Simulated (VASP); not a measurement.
All values below come from LDA (Ceperley-Alder, Perdew-Zunger), VASP's LDA PAW potentials (set 64) (plane waves; VASP).

The input files of a VASP run:

File KPOINTS:
```
k-points along high-symmetry lines
15
Line-mode
Reciprocal
  0.000000   0.000000   0.000000 ! GAMMA
  0.500000   0.000000   0.500000 ! X

  0.500000   0.000000   0.500000 ! X
  0.625000   0.250000   0.625000 ! U

  0.375000   0.375000   0.750000 ! K
  0.000000   0.000000   0.000000 ! GAMMA

  0.000000   0.000000   0.000000 ! GAMMA
  0.500000   0.500000   0.500000 ! L

  0.500000   0.500000   0.500000 ! L
  0.500000   0.250000   0.750000 ! W

  0.500000   0.250000   0.750000 ! W
  0.500000   0.000000   0.500000 ! X
```

### INCAR
```
! general
SYSTEM = Be2C
PREC   = Accurate
ENCUT  = 520   ! plane-wave cut-off (eV)
LREAL  = .False.   ! projection in real space or not
LASPH  = .True.   ! aspherical one-centre terms
ICHARG = 11

! electronic loop
EDIFF  = 1E-7   ! SCF stop (eV)
NELM   = 100
ALGO   = Normal   ! blocked Davidson

! smearing
ISMEAR = 0   ! Gaussian
SIGMA  = 0.05   ! width (eV)

! output
LWAVE  = .False.
LCHARG = .False.
LORBIT = 11
```

### POSCAR
```
Be2C
1
    0.0000000000     2.1360671426     2.1360671426
    2.1360671426     0.0000000000     2.1360671426
    2.1360671426     2.1360671426     0.0000000000
Be C
2 1
Direct
  0.2500000000   0.2500000000   0.2500000000
  0.7500000000   0.7500000000   0.7500000000
  0.0000000000   0.0000000000   0.0000000000
```

POTCAR, in this order: Be C (LDA.64 set). Program: vasp_std. Read from the step before: CHGCAR.

What VASP printed:

OUTCAR:
```
 ion  position               nearest neighbor table
   1  0.250  0.250  0.250-   3 1.85   3 1.85   3 1.85   3 1.85   2 2.14   2 2.14   2 2.14   2 2.14
                             2 2.14   2 2.14
   2  0.750  0.750  0.750-   3 1.85   3 1.85   3 1.85   3 1.85   1 2.14   1 2.14   1 2.14   1 2.14
                             1 2.14   1 2.14
   3  0.000  0.000  0.000-   2 1.85   2 1.85   2 1.85   1 1.85   2 1.85   1 1.85   1 1.85   1 1.85
  LATTYP: Found a face centered cubic cell.
 ALAT       =     4.2721342852
 Subroutine PRICEL returns:
 Original cell was already a primitive cell.
 Subroutine GETGRP returns: Found 48 space group operations
The static configuration has the point symmetry O_h .
The dynamic configuration has the point symmetry O_h .
 Subroutine INISYM returns: Found 48 space group operations
   k-points           NKPTS =     90   k-points in BZ     NKDIM =     90   number of bands    NBANDS=      8
   number of dos      NEDOS =    301   number of ions     NIONS =      3
   total plane-waves  NPLWV =  13824
   dimension x,y,z NGX =    24 NGY =   24 NGZ =   24
   dimension x,y,z NGXF=    48 NGYF=   48 NGZF=   48
   ions per type =               2   1
   PREC   = accura    normal or accurate (medium, high low for compatibility)
   ISTART =      0    job   : 0-new  1-cont  2-samecut
   ICHARG =     11    charge: 1-file 2-atom 10-const
   ISPIN  =      1    spin polarized calculation?
   LNONCOLLINEAR =      F non collinear calculations
   LSORBIT =      F    spin-orbit coupling
   INIWAV =      1    electr: 0-lowe 1-rand  2-diag
   ENCUT  =  520.0 eV  38.22 Ry    6.18 a.u.   5.62  5.62  5.62*2*pi/ulx,y,z
   NELM   =    100;   NELMIN=  2; NELMDL= -5     # of ELM steps
   EDIFF  = 0.1E-06   stopping-criterion for ELM
   LREAL  =      F    real-space projection
   NLSPLINE    = F    spline interpolate recip. space projectors
   LMAXMIX     =    2 max onsite mixed and CHGCAR
   VOSKOWN=      0    Vosko Wilk Nusair interpolation
   EDIFFG = 0.1E-05   stopping-criterion for IOM
   NSW    =      0    number of steps for IOM
   NBLOCK =      1;   KBLOCK =      1    inner block; outer block
   IBRION =     -1    ionic relax: 0-MD 1-quasi-New 2-CG
   NFREE  =      0    steps in history (QN), initial steepest desc. (CG)
   ISIF   =      2    stress and relaxation
...
```

File OSZICAR:
```
       N       E                     dE             d eps       ncg     rms          rms(c)
DAV:   1     0.302473559336E+01    0.30247E+01   -0.42011E+03  1448   0.909E+02
DAV:   2    -0.173342304027E+02   -0.20359E+02   -0.19023E+02  2328   0.107E+02
DAV:   3    -0.175425203617E+02   -0.20829E+00   -0.20829E+00  1728   0.133E+01
DAV:   4    -0.175431884419E+02   -0.66808E-03   -0.66808E-03  2200   0.661E-01
DAV:   5    -0.175431893915E+02   -0.94961E-06   -0.94961E-06  1768   0.149E-02
DAV:   6    -0.175431893947E+02   -0.32164E-08   -0.32168E-08  2168   0.735E-04
   1 F= -.17543189E+02 E0= -.17543189E+02  d E =-.937891E-18
```

OUTCAR:
```
 val. band max:        7.9187534112   @ k =   0.0000   0.0000   0.0000

 cond. band min:       9.1153239964   @ k =   0.5000   0.0000   0.5000



 k-point     1 :       0.0000    0.0000    0.0000
  band No.  band energies     occupation
      1      -7.2366      2.00000
      2       7.9188      2.00000
      3       7.9188      2.00000
      4       7.9188      2.00000
      5      12.0144      0.00000
      6      12.0144      0.00000
      7      12.0144      0.00000
      8      15.2348      0.00000

 k-point     2 :       0.0357    0.0000    0.0357
  band No.  band energies     occupation
      1      -7.2091      2.00000
      2       7.7595      2.00000
      3       7.7595      2.00000
      4       7.8258      2.00000
      5      12.0370      0.00000
      6      12.2009      0.00000
      7      12.2009      0.00000
      8      15.2809      0.00000

 k-point     3 :       0.0714    0.0000    0.0714
  band No.  band energies     occupation
      1      -7.1266      2.00000
      2       7.3538      2.00000
      3       7.3538      2.00000
      4       7.5612      2.00000
      5      12.1038      0.00000
      6      12.6874      0.00000
      7      12.6874      0.00000
      8      15.3557      0.00000

 k-point     4 :       0.1071    0.0000    0.1071
  band No.  band energies     occupation
      1      -6.9899      2.00000
      2       6.8248      2.00000
      3       6.8248      2.00000
      4       7.1588      2.00000
      5      12.2123      0.00000
      6      13.3482      0.00000
      7      13.3482      0.00000
      8      15.2571      0.00000

 k-point     5 :       0.1429    0.0000    0.1429
  band No.  band energies     occupation
      1      -6.7998      2.00000
      2       6.2566      2.00000
      3       6.2566      2.00000
      4       6.6556      2.00000
      5      12.3585      0.00000
      6      14.0967      0.00000
      7      14.0967      0.00000
      8      14.7611      0.00000
...
```

The density is held fixed in this step, so its total energy and stress have no physical meaning.

The compound is Be2C in the antifluorite structure. It was relaxed first.
